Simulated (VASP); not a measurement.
# ScB3 (Pm-3m) in VASP: a series of runs

The runs below take ScB3 through single point, relaxation of cell and atoms, with PBEsol.

Program: VASP 6.6.1. These are calculated values, not measurements. Logs are shortened: lines on timing, memory, paths and dates and some standing lists are left out, and cuts for length are marked.

### 1 The cell of the first run

The structure is cubic, space group Pm-3m (No. 221). The conventional cell has a = 3.268 Å, b = 3.268 Å, c = 3.268 Å, α = 90.00°, β = 90.00°, γ = 90.00°. Sc (site symmetry m-3m) has 12 B at 2.31 Å within 3.1 Å. B (site symmetry 4/mmm) has 4 Sc at 2.31 Å and 8 B at 2.31 Å within 3.1 Å.

### 2 Single point, PBEsol

File INCAR:

```
ALGO = Normal
EDIFF = 1E-6
ENCUT = 500
GGA = PS
GGA_COMPAT = F
ISIF = 2
ISMEAR = -1
LASPH = T
LCHARG = T
LELF = T
LREAL = F
LVHAR = T
LWAVE = F
NBANDS = 18
NELM = 120
PREC = Accurate
SIGMA = 0.1
```

File KPOINTS:

```
k-points
0
Gamma
  8 8 8
```

File POSCAR:

```
ScB3
1.0
    3.2676658136      0.0000000000      0.0000000000
    0.0000000000      3.2676658136      0.0000000000
    0.0000000000      0.0000000000      3.2676658136
Sc B
1 3
Direct
    0.0000000000      0.0000000000      0.0000000000
    0.0000000000      0.5000000000      0.5000000000
    0.5000000000      0.0000000000      0.5000000000
    0.5000000000      0.5000000000      0.0000000000
```

Potentials or basis: VASP PAW PBE potentials, release 64 (Sc_sv, B).

Started as:

```
> cat potpaw_PBE.64/Sc_sv/POTCAR potpaw_PBE.64/B/POTCAR > POTCAR
> mpirun -np 1 vasp_std > vasp.out
```

OUTCAR:

```text
EDIFF = 1E-6
   ENCUT = 500
   GGA = PS
   ISIF = 2
   ISMEAR = -1
   LASPH = T
   LREAL = F
   NELM = 120
   PREC = Accurate

 ion  position               nearest neighbor table
   1  0.000  0.000  0.000-   2 2.31   3 2.31   4 2.31   2 2.31   3 2.31   2 2.31   4 2.31   2 2.31
                             3 2.31   4 2.31   3 2.31   4 2.31
   2  0.000  0.500  0.500-   1 2.31   1 2.31   1 2.31   1 2.31
   3  0.500  0.000  0.500-   1 2.31   1 2.31   1 2.31   1 2.31
   4  0.500  0.500  0.000-   1 2.31   1 2.31   1 2.31   1 2.31

  LATTYP: Found a simple cubic cell.
 ALAT       =     3.2676658136

  Lattice vectors:

 A1 = (   3.2676658136,   0.0000000000,   0.0000000000)
 A2 = (   0.0000000000,   3.2676658136,   0.0000000000)
 A3 = (   0.0000000000,   0.0000000000,   3.2676658136)

Analysis of symmetry for initial positions (statically):
=====================================================================
 Subroutine PRICEL returns:
 Original cell was already a primitive cell.

 Routine SETGRP: Setting up the symmetry group for a
 simple cubic supercell.

 Subroutine GETGRP returns: Found 48 space group operations
 (whereof 48 operations were pure point group operations)
 out of a pool of 48 trial point group operations.

The static configuration has the point symmetry O_h .

Analysis of symmetry for dynamics (positions and initial velocities):
=====================================================================
 Subroutine PRICEL returns:
 Original cell was already a primitive cell.

 Routine SETGRP: Setting up the symmetry group for a
 simple cubic supercell.

 Subroutine GETGRP returns: Found 48 space group operations
 (whereof 48 operations were pure point group operations)
 out of a pool of 48 trial point group operations.

The dynamic configuration has the point symmetry O_h .

 Subroutine INISYM returns: Found 48 space group operations
 (whereof 48 operations are pure point group operations),
 and found     1 'primitive' translations

----------------------------------------------------------------------------------------

                                     Primitive cell

  volume of cell :      34.8910

  direct lattice vectors                    reciprocal lattice vectors
     3.267665814  0.000000000  0.000000000     0.306028847  0.000000000  0.000000000
     0.000000000  3.267665814  0.000000000     0.000000000  0.306028847  0.000000000
     0.000000000  0.000000000  3.267665814     0.000000000  0.000000000  0.306028847

  length of vectors
     3.267665814  3.267665814  3.267665814     0.306028847  0.306028847  0.306028847

  position of ions in fractional coordinates (direct lattice)
     0.000000000  0.000000000  0.000000000
     0.000000000  0.500000000  0.500000000
     0.500000000  0.000000000  0.500000000
     0.500000000  0.500000000  0.000000000

  ion indices of the primitive-cell ions
   primitive index   ion index
                 1           1
                 2           2
                 3           3
                 4           4

----------------------------------------------------------------------------------------

 KPOINTS: k-points

Automatic generation of k-mesh.
 Grid dimensions read from file:
 generate k-points for:    8    8    8

 Generating k-lattice:

  Cartesian coordinates                     Fractional coordinates (reciprocal lattice)
     0.038253606  0.000000000  0.000000000     0.125000000  0.000000000  0.000000000
     0.000000000  0.038253606  0.000000000     0.000000000  0.125000000  0.000000000
     0.000000000  0.000000000  0.038253606     0.000000000  0.000000000  0.125000000

  Length of vectors
     0.038253606  0.038253606  0.038253606

  Shift w.r.t. Gamma in fractional coordinates (k-lattice)
     0.000000000  0.000000000  0.000000000

 Subroutine IBZKPT returns following result:
 ===========================================

 Found     35 irreducible k-points:

 Following reciprocal coordinates:
            Coordinates               Weight
  0.000000  0.000000  0.000000      1.000000
  0.125000  0.000000  0.000000      6.000000
  0.250000  0.000000  0.000000      6.000000
  0.375000  0.000000  0.000000      6.000000
  0.500000  0.000000  0.000000      3.000000
  0.125000  0.125000  0.000000     12.000000
[... 16 lines left out ...]
  0.375000  0.375000  0.125000     24.000000
  0.500000  0.375000  0.125000     24.000000
 [... further k-points ...]
   k-points           NKPTS =     35   k-points in BZ     NKDIM =     35   number of bands    NBANDS=     18
   number of dos      NEDOS =    301   number of ions     NIONS =      4
   total plane-waves  NPLWV =  13824
   dimension x,y,z NGX =    24 NGY =   24 NGZ =   24
   dimension x,y,z NGXF=    48 NGYF=   48 NGZF=   48
   ions per type =               1   3
   NGX,Y,Z   is equivalent  to a cutoff of  12.21, 12.21, 12.21 a.u.
   NGXF,Y,Z  is equivalent  to a cutoff of  24.42, 24.42, 24.42 a.u.
 SYSTEM =  unknown system
   PREC   = accura    normal or accurate (medium, high low for compatibility)
   ISTART =      0    job   : 0-new  1-cont  2-samecut
   ICHARG =      2    charge: 1-file 2-atom 10-const
   ISPIN  =      1    spin polarized calculation?
   LNONCOLLINEAR =      F non collinear calculations
   LSORBIT =      F    spin-orbit coupling
   LASPH  =      T    aspherical Exc in radial PAW
   ENCUT  =  500.0 eV  36.75 Ry    6.06 a.u.   5.96  5.96  5.96*2*pi/ulx,y,z
   NELM   =    120;   NELMIN=  2; NELMDL= -5     # of ELM steps
   EDIFF  = 0.1E-05   stopping-criterion for ELM
   LREAL  =      F    real-space projection
   EDIFFG = 0.1E-04   stopping-criterion for IOM
   NSW    =      0    number of steps for IOM
   IBRION =     -1    ionic relax: 0-MD 1-quasi-New 2-CG
   NFREE  =      0    steps in history (QN), initial steepest desc. (CG)
   ISIF   =      2    stress and relaxation
   ISYM   =      2    0-nonsym 1-usesym 2-fastsym
   POTIM  = 0.5000    time-step for ionic-motion
   TEBEG  =    0.0;   TEEND  =   0.0 temperature during run
   PSTRESS=    0.0 pullay stress
   NELECT =      20.0000    total number of electrons
   NUPDOWN=      -1.0000    fix difference up-down
   EMIN   =  10.00;   EMAX   =-10.00  energy-range for DOS
   EFERMI =   0.00;   METHOD = LEGACY
   ISMEAR =    -1;   SIGMA  =   0.10  broadening in eV -4-tet -1-fermi 0-gaus
   EFERMI_NEDOS =   21; number of points for ismear=-14 and -15
   IALGO  =     38    algorithm
   IMIX   =      4    mixing-type and parameters
     AMIX     =   0.40;   BMIX     =  1.00
     AMIX_MAG =   1.60;   BMIX_MAG =  1.00
  volume/ion in A,a.u.               =       8.72        58.86
  Fermi-wavevector in a.u.,A,eV,Ry     =   1.359922  2.569879 25.162433  1.849387
  Thomas-Fermi vector in A             =   2.486628
   LORBIT       =      0    0 simple, 1 ext, 2 COOP (PROOUT), +10 PAW based schemes
   GGA     = PS    functional components
   LHFCALC =     F    Hartree Fock is set to
   AEXX    =    0.0000 exact exchange contribution
   IVDW    =     0    specifies the selected vdW correction
   LEPSILON=     F    determine dielectric tensor
   LRPA    =     F    only Hartree local field effects (RPA)
 non-spin polarized calculation
  energy-cutoff  :      500.00
  volume of cell :       34.89
 maximum number of plane-waves:       912
 NGX is ok and might be reduce to    24
   NGX = 11   NGY = 11   NGZ = 11

 number of electron      19.9999995 magnetization

 Free energy of the ion-electron system (eV)
  ---------------------------------------------------
  ext. energy  EPLUGINS =         0.00000000
  ---------------------------------------------------
  free energy    TOTEN  =       -25.89106116 eV

  energy without entropy =      -25.86654477  energy(sigma->0) =      -25.87880297

 E-fermi :   7.1579     XC(G=0): -12.4730

 val. band max:        7.1058130481   @ k =   0.5000   0.2500   0.2500
 cond. band min:       7.2795346158   @ k =   0.2500   0.0000   0.0000
 fundamental gap:      0.1737215677
 Fermi energy:         7.1578680120

 k-point     1 :       0.0000    0.0000    0.0000
  band No.  band energies     occupation
      1     -39.7307      2.00000
      2     -18.6191      2.00000
      3     -18.6191      2.00000
      4     -18.6191      2.00000
      5      -5.7895      2.00000
      6       3.8251      2.00000
[... 10 lines left out ...]
     17      14.5248      0.00000
     18      14.8227      0.00000

 k-point     2 :       0.1250    0.0000    0.0000
  band No.  band energies     occupation
      1     -39.7262      2.00000
      2     -18.6811      2.00000
      3     -18.6113      2.00000
      4     -18.6113      2.00000
      5      -5.5631      2.00000
      6       2.4188      2.00000
[... 10 lines left out ...]
     17      14.6784      0.00000
     18      15.1620      0.00000

 k-point     3 :       0.2500    0.0000    0.0000
  band No.  band energies     occupation
      1     -39.7152      2.00000
      2     -18.8275      2.00000
      3     -18.5923      2.00000
      4     -18.5923      2.00000
      5      -4.9157      2.00000
      6       0.6874      2.00000
[... 10 lines left out ...]
     17      14.2173      0.00000
     18      15.2467      0.00000

 k-point     4 :       0.3750    0.0000    0.0000
  band No.  band energies     occupation
      1     -39.7042      2.00000
      2     -18.9692      2.00000
      3     -18.5732      2.00000
      4     -18.5732      2.00000
      5      -3.9267      2.00000
      6      -0.9836      2.00000
[... 375 lines left out ...]
      4     -18.5994      2.00000
      5      -2.5832      2.00000
      6      -1.0383      2.00000
[... 10 lines left out ...]
     17      14.2939      0.00000
     18      15.8214      0.00000

 k-point    23 :       0.3750    0.3750    0.1250
  band No.  band energies     occupation
      1     -39.6731      2.00000
      2     -18.9040      2.00000
      3     -18.8968      2.00000
      4     -18.5893      2.00000
      5      -2.6237      2.00000
      6       0.2237      2.00000
[... 10 lines left out ...]
     17      15.3486      0.00000
     18      15.5875      0.00000

 k-point    24 :       0.5000    0.3750    0.1250
  band No.  band energies     occupation
      1     -39.6686      2.00000
      2     -18.9555      2.00000
      3     -18.8902      2.00000
      4     -18.5818      2.00000
      5      -2.2910      2.00000
      6      -0.0819      2.00000
[... 10 lines left out ...]
     17      15.6371      0.00000
     18      16.0989      0.00000

 [... further k-points ...]

------------------------ aborting loop because EDIFF is reached ----------------------------------------

  FORCE on cell =-STRESS in cart. coord.  units (eV):
  Direction    XX          YY          ZZ          XY          YZ          ZX
  --------------------------------------------------------------------------------------
  -------------------------------------------------------------------------------------
  Total        1.0263236      1.0263236      1.0263236      0.0000000     -0.0000000      0.0000000
  in kB       47.1283216     47.1283216     47.1283216      0.0000000     -0.0000000      0.0000000
  external PRESSURE =      47.1283216 kB  Pullay stress =       0.0000000 kB

 VOLUME and BASIS-vectors are now :
 -----------------------------------------------------------------------------
  energy-cutoff  :      500.00
  volume of cell :       34.89
      direct lattice vectors                 reciprocal lattice vectors
     3.267665814  0.000000000  0.000000000     0.306028847  0.000000000  0.000000000
     0.000000000  3.267665814  0.000000000     0.000000000  0.306028847  0.000000000
     0.000000000  0.000000000  3.267665814     0.000000000  0.000000000  0.306028847

 POSITION                                       TOTAL-FORCE (eV/Angst)
 -----------------------------------------------------------------------------------
      0.00000      0.00000      0.00000         0.000000      0.000000      0.000000
      0.00000      1.63383      1.63383         0.000000      0.000000      0.000000
      1.63383      0.00000      1.63383         0.000000      0.000000      0.000000
      1.63383      1.63383      0.00000         0.000000      0.000000      0.000000
 -----------------------------------------------------------------------------------
    total drift:                                0.000000      0.000000      0.000000

  FREE ENERGIE OF THE ION-ELECTRON SYSTEM (eV)
  ---------------------------------------------------
  free  energy   TOTEN  =       -25.8910611607 eV

  energy  without entropy=      -25.8665447727  energy(sigma->0) =      -25.87880297
```

It took 12 s on 1 thread of Intel Xeon Platinum 8375C at 2.90GHz (Ice Lake), shared host; peak memory 0.15 GiB.

What came out:

```yaml
Free_energy: -25.8911 eV
Pressure: 4.7 GPa
Band_gap_on_the_k_mesh: zero (bands 10 and 11 overlap by 4.73 eV)
```

Levels at points of the mesh, in eV from the Fermi level:
```tsv
k point	band 8	band 9	band 10	band 11	band 12	band 13
(0.00, 0.00, 0.00)	-2.77	-2.77	-2.77	3.79	3.79	3.79
(0.50, 0.00, 0.00)	-3.14	-2.37	0.95	1.59	1.59	3.75
(0.50, 0.50, 0.00)	-5.73	-1.25	-1.25	1.49	2.17	4.46
(0.50, 0.50, 0.50)	-6.36	-3.35	-3.35	-3.35	5.56	5.56
```

Caveat: the cell stands under pressure; the PAW data sets were made with another functional, which shifts forces and pressure a little.

### 3 Single point, PBEsol

This run uses another cell than the first one, of 9.08 Å³/atom.

File INCAR:

```
PREC = Accurate
ENCUT = 500
EDIFF = 1E-6
ISMEAR = -1
SIGMA = 0.1
LREAL = False
LASPH = True
NELM = 120
ALGO = Normal
ISIF = 2
LWAVE = False
LCHARG = False
GGA = PS
NBANDS = 18
GGA_COMPAT = False
```

File KPOINTS:

```
Automatic mesh
0
Gamma
  8 8 8
```

File POSCAR:

```
ScB3
1.0
    3.3115323341      0.0000000000      0.0000000000
    0.0000000000      3.3115323341      0.0000000000
    0.0000000000      0.0000000000      3.3115323341
Sc B
1 3
Direct
    0.0000000000      0.0000000000      0.0000000000
    0.0000000000      0.5000000000      0.5000000000
    0.5000000000      0.0000000000      0.5000000000
    0.5000000000      0.5000000000      0.0000000000
```

Potentials or basis: VASP PAW PBE potentials, release 64 (Sc_sv, B).

Started as:

```
> cat potpaw_PBE.64/Sc_sv/POTCAR potpaw_PBE.64/B/POTCAR > POTCAR
> mpirun -np 1 vasp_std > vasp.out
```

Run time: 9.8 s. Hardware: 1 thread of Intel Xeon Platinum 8375C at 2.90GHz (Ice Lake), shared host; peak memory 0.14 GiB.

Results (log left out):

```yaml
Free_energy: -25.8980 eV
Pressure: -3.1 GPa
Band_gap_on_the_k_mesh: zero (bands 10 and 11 overlap by 4.50 eV)
```

Levels at points of the mesh, in eV from the Fermi level:
```csv
k point,band 6,band 7,band 8,band 9,band 10,band 11,band 12,band 13,band 14,band 15
"(0.00, 0.00, 0.00)",-3.31,-3.31,-2.73,-2.73,-2.73,3.67,3.67,3.67,4.10,4.10
"(0.50, 0.00, 0.00)",-9.21,-3.02,-3.02,-2.25,0.67,1.49,1.49,3.60,3.82,4.01
"(0.50, 0.50, 0.00)",-6.47,-6.47,-5.60,-1.19,-1.19,1.47,2.06,4.22,4.22,4.36
"(0.50, 0.50, 0.50)",-6.28,-6.28,-6.28,-3.37,-3.37,-3.37,5.34,5.34,7.71,7.71
```

Caveat: the cell stands under tension; the PAW data sets were made with another functional, which shifts forces and pressure a little.

### 4 Relaxation of cell and atoms, PBEsol

This run uses another cell than the first one, of 11.37 Å³/atom.

File INCAR:

```
  PREC = Accurate
  ENCUT = 500
  EDIFF = 1E-7
  ISMEAR = -1
  SIGMA = 0.1
  LREAL = False
  LASPH = True
  NELM = 120
  ALGO = Normal
  ISIF = 3
  LWAVE = False
  LCHARG = False
  GGA = PS
  IBRION = 2
  NSW = 50
  EDIFFG = -0.01
  GGA_COMPAT = False
  NELMIN = 4
```

File KPOINTS:

```
regular mesh
0
Gamma
  7 7 7
```

File POSCAR:

```
ScB3
1.0
    3.5700000000      0.0000000000      0.0000000000
    0.0000000000      3.5700000000      0.0000000000
    0.0000000000      0.0000000000      3.5700000000
Sc B
1 3
Direct
    0.0000000000      0.0000000000      0.0000000000
    0.0000000000      0.5000000000      0.5000000000
    0.5000000000      0.0000000000      0.5000000000
    0.5000000000      0.5000000000      0.0000000000
```

Started as:

```
> cat potpaw_PBE.64/Sc_sv/POTCAR potpaw_PBE.64/B/POTCAR > POTCAR
> mpirun -np 1 vasp_std > vasp.out
```

Run time: 93 s. Hardware: 1 thread of Intel Xeon Platinum 8375C at 2.90GHz (Ice Lake), shared host; peak memory 0.16 GiB.

It converged, with:

| Property | Result |
| --- | --- |
| Free energy | -25.9248 eV |
| Relaxed volume | 8.93 Å³/atom |
| Relaxed cell | a = 3.293 Å, b = 3.293 Å, c = 3.293 Å, α = 90.00°, β = 90.00°, γ = 90.00° |
| Space group after relaxing (to 0.1 Å) | Pm-3m (No. 221) |
| Energy gained by relaxing | 263.4 meV/atom |
| Ionic steps | 15 |
| Pressure after relaxing | 0.0 GPa |
| Band gap on the k mesh | zero (bands 10 and 11 overlap by 4.22 eV) |

The path:
| step | energy change (eV) | largest force (eV/Å) | pressure (GPa) | volume (Å³) |
| --- | --- | --- | --- | --- |
| 1 | 0.0000 | 0.0000 | -27.58 | 45.50 |
| 2 | -0.9859 | 0.0000 | 11.84 | 33.79 |
| 3 | -1.0537 | 0.0000 | 0.26 | 35.66 |
| 4 | -1.0535 | 0.0000 | -0.71 | 35.84 |
| 5 | -1.0535 | 0.0000 | -0.69 | 35.84 |
| 6 | -1.0535 | 0.0000 | -0.63 | 35.82 |
| 7 | -1.0535 | 0.0000 | -0.62 | 35.82 |
| 8 | -1.0535 | 0.0000 | -0.62 | 35.82 |
| 9 | -1.0535 | 0.0000 | -0.62 | 35.82 |
| 10 | -1.0536 | 0.0000 | -0.61 | 35.82 |
| 11 | -1.0536 | 0.0000 | -0.59 | 35.82 |
| 12 | -1.0536 | 0.0000 | -0.55 | 35.81 |
| 13 | -1.0536 | 0.0000 | -0.48 | 35.80 |
| 14 | -1.0537 | 0.0000 | -0.33 | 35.77 |
| 15 | -1.0538 | 0.0000 | -0.04 | 35.71 |

Final structure:
```yaml
crystal:
  lattice:
    - [3.29316, 0.00000, 0.00000]
    - [0.00000, 3.29316, 0.00000]
    - [0.00000, 0.00000, 3.29316]
  atoms:
    - { symbol: Sc, position: [0.00000, 0.00000, 0.00000] }
    - { symbol: B, position: [0.00000, 0.50000, 0.50000] }
    - { symbol: B, position: [0.50000, 0.00000, 0.50000] }
    - { symbol: B, position: [0.50000, 0.50000, 0.00000] }
```

Levels at points of the mesh, in eV from the Fermi level:
| k point | band 6 | band 7 | band 8 | band 9 | band 10 | band 11 | band 12 | band 13 | band 14 |
| --- | --- | --- | --- | --- | --- | --- | --- | --- | --- |
| (0.00, 0.00, 0.00) | -3.12 | -3.12 | -2.54 | -2.54 | -2.54 | 3.91 | 3.91 | 3.91 | 4.36 |

Caveat: the volume moved by over 15 % at a fixed basis, so the end points are rough; the PAW data sets were made with another functional, which shifts forces and pressure a little.

### 5 Summary

```tsv
task	cell	k mesh	gap on the mesh (eV)	pressure (GPa)
single point	a = 3.268 Å, 4 atoms	8 × 8 × 8	none	4.7
single point	a = 3.312 Å, 4 atoms	8 × 8 × 8	none	-3.1
relaxation of cell and atoms	relaxed from a = 3.570 Å, 4 atoms	7 × 7 × 7	none	0.0
```

Alike in all rows: level PBEsol; potentials or basis VASP PAW PBE potentials, release 64 (Sc_sv, B); no spin polarisation; cutoff (eV) 500; smearing fermi-dirac 0.1 eV.

Caveats: the PAW data sets were made with another functional, which shifts forces and pressure a little; the cell stands under pressure (at least some runs); the cell stands under tension (at least some runs); the volume moved by over 15 % at a fixed basis, so the end points are rough (at least some runs).

Total energies depend on the potentials used, so only differences within one code and one set of settings carry meaning.

The gap in the log of VASP goes by the Fermi energy; the results here count the filled bands.